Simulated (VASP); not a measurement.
All values below come from PBE GGA, VASP's PBE PAW potentials (set 64) (plane waves; VASP).

VASP ran on this input.

**POSCAR**
```
Ga2In6P8
1
   -0.0010608097     5.8523340924     5.8437156404
    5.8426548307     0.0000000000     5.8426548307
    5.8437156404     5.8523340924    -0.0010608097
In P Ga
6 8 2
Direct
  0.9995564079   0.0004435921   0.9995564079
  0.9996413531   0.9998561794   0.5006462881
  0.9995564079   0.5004435921   0.9995564079
  0.9996413531   0.4998561794   0.5006462881
  0.5006462881   0.9998561794   0.9996413531
  0.5006462881   0.4998561794   0.9996413531
  0.1248296742   0.1251703258   0.1248296742
  0.1410505725   0.1195917231   0.6197659814
  0.1248296742   0.6251703258   0.1248296742
  0.1410505725   0.6195917231   0.6197659814
  0.6197659814   0.1195917231   0.1410505725
  0.6149845070   0.1350154930   0.6149845070
  0.6197659814   0.6195917231   0.1410505725
  0.6149845070   0.6350154930   0.6149845070
  0.4995252160   0.0004747840   0.4995252160
  0.4995252160   0.5004747840   0.4995252160
```

### KPOINTS
```
Regular mesh
0
gamma
  4 4 4
0 0 0
```

**INCAR**
```
ALGO=Normal
EDIFF=1E-6
ENCUT=400
GGA=PE
ISMEAR=0
LASPH=.TRUE.
LCHARG=.FALSE.
LMAXMIX=4
LREAL=Auto
LWAVE=.TRUE.
NELM=100
PREC=Accurate
SIGMA=0.05
SYSTEM=Ga2In6P8
```

POTCAR, in this order: In_d P Ga_d (PBE.64 set). Program: vasp_std.

Output

OUTCAR:
```
 ion  position               nearest neighbor table
   1  1.000  0.000  1.000-   7 2.53   9 2.53   8 2.57  11 2.57
   2  1.000  1.000  0.501-   7 2.54  10 2.57   8 2.57  12 2.60
   3  1.000  0.500  1.000-   7 2.53   9 2.53  10 2.57  13 2.57
   4  1.000  0.500  0.501-   9 2.54   8 2.57  10 2.57  14 2.60
   5  0.501  1.000  1.000-   7 2.54  13 2.57  11 2.57  12 2.60
   6  0.501  0.500  1.000-   9 2.54  11 2.57  13 2.57  14 2.60
   7  0.125  0.125  0.125-   1 2.53   3 2.53   2 2.54   5 2.54
   8  0.141  0.120  0.620-  15 2.42   1 2.57   4 2.57   2 2.57
   9  0.125  0.625  0.125-   1 2.53   3 2.53   4 2.54   6 2.54
  10  0.141  0.620  0.620-  16 2.42   3 2.57   2 2.57   4 2.57
  11  0.620  0.120  0.141-  15 2.42   1 2.57   6 2.57   5 2.57
  12  0.615  0.135  0.615-  15 2.47  16 2.47   5 2.60   2 2.60
  13  0.620  0.620  0.141-  16 2.42   3 2.57   5 2.57   6 2.57
  14  0.615  0.635  0.615-  15 2.47  16 2.47   6 2.60   4 2.60
  15  0.500  0.000  0.500-   8 2.42  11 2.42  12 2.47  14 2.47
  16  0.500  0.500  0.500-  10 2.42  13 2.42  12 2.47  14 2.47
  LATTYP: Found a body centered orthorhombic cell.
 ALAT       =     8.2627617018
 B/A-ratio  =     1.0003631259
 C/A-ratio  =     1.4165564259
 Subroutine PRICEL returns following result:
  LATTYP: Found a base centered orthorhombic cell.
 ALAT       =     8.2657621248
 B/A-ratio  =     1.4160422243
 C/A-ratio  =     0.4998185029
 Subroutine GETGRP returns: Found  4 space group operations
The static configuration has the point symmetry C_2v.
The dynamic configuration has the point symmetry C_2v.
 Subroutine INISYM returns: Found  4 space group operations
 Subroutine IBZKPT returns following result:
 Found     18 irreducible k-points:

 Following reciprocal coordinates:
            Coordinates               Weight
  0.000000  0.000000  0.000000      1.000000
  0.250000  0.000000  0.000000      4.000000
  0.500000  0.000000  0.000000      2.000000
 -0.000000  0.250000  0.000000      4.000000
  0.250000  0.250000  0.000000      4.000000
  0.500000  0.250000  0.000000      8.000000
 -0.250000  0.250000  0.000000      8.000000
 -0.000000  0.500000  0.000000      2.000000
  0.250000  0.500000  0.000000      8.000000
  0.500000  0.500000  0.000000      2.000000
  0.250000  0.000000  0.250000      2.000000
  0.500000  0.000000  0.250000      4.000000
 -0.250000  0.000000  0.250000      2.000000
  0.250000  0.500000  0.250000      2.000000
 -0.250000  0.500000  0.250000      2.000000
  0.250000 -0.250000  0.250000      4.000000
  0.500000 -0.250000  0.250000      4.000000
  0.500000  0.000000  0.500000      1.000000
   k-points           NKPTS =     18   k-points in BZ     NKDIM =     18   number of bands    NBANDS=     86
   number of dos      NEDOS =    301   number of ions     NIONS =     16
   total plane-waves  NPLWV = 157464
   dimension x,y,z NGX =    54 NGY =   54 NGZ =   54
   dimension x,y,z NGXF=   108 NGYF=  108 NGZF=  108
   ions per type =               6   8   2
   PREC   = accura    normal or accurate (medium, high low for compatibility)
   ISTART =      0    job   : 0-new  1-cont  2-samecut
   ICHARG =      2    charge: 1-file 2-atom 10-const
   ISPIN  =      1    spin polarized calculation?
   LNONCOLLINEAR =      F non collinear calculations
   LSORBIT =      F    spin-orbit coupling
   INIWAV =      1    electr: 0-lowe 1-rand  2-diag
   ENCUT  =  400.0 eV  29.40 Ry    5.42 a.u.  13.49 13.47 13.49*2*pi/ulx,y,z
   NELM   =    100;   NELMIN=  2; NELMDL= -5     # of ELM steps
   EDIFF  = 0.1E-05   stopping-criterion for ELM
   LREAL  =      T    real-space projection
   NLSPLINE    = F    spline interpolate recip. space projectors
   LMAXMIX     =    4 max onsite mixed and CHGCAR
   VOSKOWN=      0    Vosko Wilk Nusair interpolation
   EDIFFG = 0.1E-04   stopping-criterion for IOM
   NSW    =      0    number of steps for IOM
...
```

### OSZICAR
```
       N       E                     dE             d eps       ncg     rms          rms(c)
DAV:   1     0.144241820315E+04    0.14424E+04   -0.53524E+04  3134   0.172E+03
DAV:   2     0.191753822540E+03   -0.12507E+04   -0.12155E+04  3200   0.501E+02
DAV:   3    -0.503725760643E+02   -0.24213E+03   -0.22989E+03  3524   0.217E+02
DAV:   4    -0.704295843606E+02   -0.20057E+02   -0.19794E+02  3904   0.600E+01
DAV:   5    -0.712689056735E+02   -0.83932E+00   -0.83556E+00  4556   0.128E+01    0.155E+01
DAV:   6    -0.684565093177E+02    0.28124E+01   -0.63104E+00  4276   0.177E+01    0.850E+00
DAV:   7    -0.683255708789E+02    0.13094E+00   -0.28575E+00  4530   0.520E+00    0.331E+00
DAV:   8    -0.683194181344E+02    0.61527E-02   -0.46204E-01  4124   0.448E+00    0.143E+00
DAV:   9    -0.683173051775E+02    0.21130E-02   -0.78515E-02  4250   0.250E+00    0.664E-01
DAV:  10    -0.683186128185E+02   -0.13076E-02   -0.11118E-02  4178   0.821E-01    0.232E-01
DAV:  11    -0.683193126752E+02   -0.69986E-03   -0.34324E-03  4258   0.331E-01    0.131E-01
DAV:  12    -0.683192866090E+02    0.26066E-04   -0.37996E-04  4764   0.111E-01    0.846E-02
DAV:  13    -0.683193221784E+02   -0.35569E-04   -0.13218E-04  3842   0.345E-02    0.184E-02
DAV:  14    -0.683193177999E+02    0.43785E-05   -0.32540E-05  4534   0.383E-02    0.163E-02
DAV:  15    -0.683193185223E+02   -0.72239E-06   -0.34120E-06  2514   0.873E-03
   1 F= -.68319319E+02 E0= -.68319319E+02  d E =-.521097E-11
```

File OUTCAR:
```
------------------------ aborting loop because EDIFF is reached ----------------------------------------
  FORCE on cell =-STRESS in cart. coord.  units (eV):
  Direction    XX          YY          ZZ          XY          YZ          ZX
  --------------------------------------------------------------------------------------
  Total       -0.0360999      0.0133239     -0.0360999      0.0000000      0.0000000     -0.0328557
  in kB       -0.1447038      0.0534077     -0.1447038      0.0000000      0.0000000     -0.1316994
  external PRESSURE =      -0.0786666 kB  Pullay stress =       0.0000000 kB
  volume of cell :      399.70
      direct lattice vectors                 reciprocal lattice vectors
    -0.001060810  5.852334092  5.843715640    -0.085546471  0.085435997  0.085546471
     5.842654831  0.000000000  5.842654831     0.085577535 -0.085435997  0.085577535
     5.843715640  5.852334092 -0.001060810     0.085546471  0.085435997 -0.085546471
 POSITION                                       TOTAL-FORCE (eV/Angst)
 -----------------------------------------------------------------------------------
      5.84265     11.69948      5.84265        -0.000000     -0.012478     -0.000000
      8.76639      8.78018     11.68290         0.007540     -0.003886     -0.007540
      8.76398     11.69948      8.76398        -0.000000     -0.012478     -0.000000
      5.84506      8.78018      8.76158         0.007540     -0.003886     -0.007540
     11.68290      8.78018      8.76639        -0.007540     -0.003886      0.007540
      8.76158      8.78018      5.84506        -0.007540     -0.003886      0.007540
      1.46066      1.46109      1.46066         0.000000      0.011415      0.000000
      4.32032      4.45255      1.52234         0.006410     -0.009973     -0.006410
      4.38199      1.46109      4.38199         0.000000      0.011415      0.000000
      7.24165      4.45255      4.44366         0.006410     -0.009973     -0.006410
      1.52234      4.45255      4.32032        -0.006410     -0.009973      0.006410
      4.38199      7.19819      4.38199         0.000000      0.018252      0.000000
      4.44366      4.45255      7.24165        -0.006410     -0.009973      0.006410
      7.30332      7.19819      7.30332         0.000000      0.018252      0.000000
      2.92133      5.84678      2.92133        -0.000000      0.010531     -0.000000
      5.84265      5.84678      5.84265        -0.000000      0.010531     -0.000000
 -----------------------------------------------------------------------------------
    total drift:                                0.000001      0.005751      0.000001
  FREE ENERGIE OF THE ION-ELECTRON SYSTEM (eV)
  ---------------------------------------------------
  free  energy   TOTEN  =       -68.3193185223 eV

  energy  without entropy=      -68.3193185223  energy(sigma->0) =      -68.31931852
```
(Selected blocks of OUTCAR.)
